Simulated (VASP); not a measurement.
Here is a VASP 6.6.1 calculation.

File INCAR:

```
ALGO = Normal ; EDIFF = 1E-7
ENCUT = 520 ; GGA = PE
GGA_COMPAT = F ; ISIF = 2
ISMEAR = -1 ; LASPH = T
LCHARG = F ; LMAXMIX = 4
LORBIT = 11 ; LORBMOM = T
LREAL = F ; LSORBIT = T
LWAVE = F ; MAGMOM = 0.001 -0.001 2 0.001 -0.001 2 0 0 0 0 0 0
NBANDS = 59 ; NELM = 150
PREC = Accurate ; SIGMA = 0.0806
```

KPOINTS

```
Automatic mesh
0
Gamma
  3 5 5
  0.5 0 0
```

The input POSCAR:

```
HfRu2Cl
1.0
    6.6922490000      0.0012590000      0.0025200000
    0.0006290000      3.3481900000     -0.0016580000
    0.0012600000     -0.0016580000      3.3484970000
Ru Hf Cl
2 1 1
Direct
    0.2586830000      0.4741490000      0.5148300000
    0.7417220000      0.5043400000      0.4820230000
    0.0042340000      0.0236970000      0.9934970000
    0.4980970000      0.9904730000      0.0021880000
```

Potentials or basis: VASP PAW PBE potentials, release 64 (Ru_pv, Hf_pv, Cl).

Run with:

```bash
$ cat potpaw_PBE.64/Ru_pv/POTCAR potpaw_PBE.64/Hf_pv/POTCAR potpaw_PBE.64/Cl/POTCAR > POTCAR
$ mpirun -np 1 vasp_ncl > vasp.out
```

(1) Predict the net moment.

(2) Estimate the pressure.

Answers

(1) 0.00 μB per cell.

(2) -16.2 GPa.

Caveat: the k mesh is coarse (spacing up to 0.38 Å⁻¹), so the values aren't converged; so large a pressure means that the cell lies far from this level's equilibrium, or that cutoff or potentials fall short.

Time and hardware: the PBE single point with spin-orbit coupling behind this (4 atoms in its input) took 20 min on one MPI rank of Intel Xeon Platinum 8375C (Ice Lake). The host was shared with other jobs, which can slow a run.
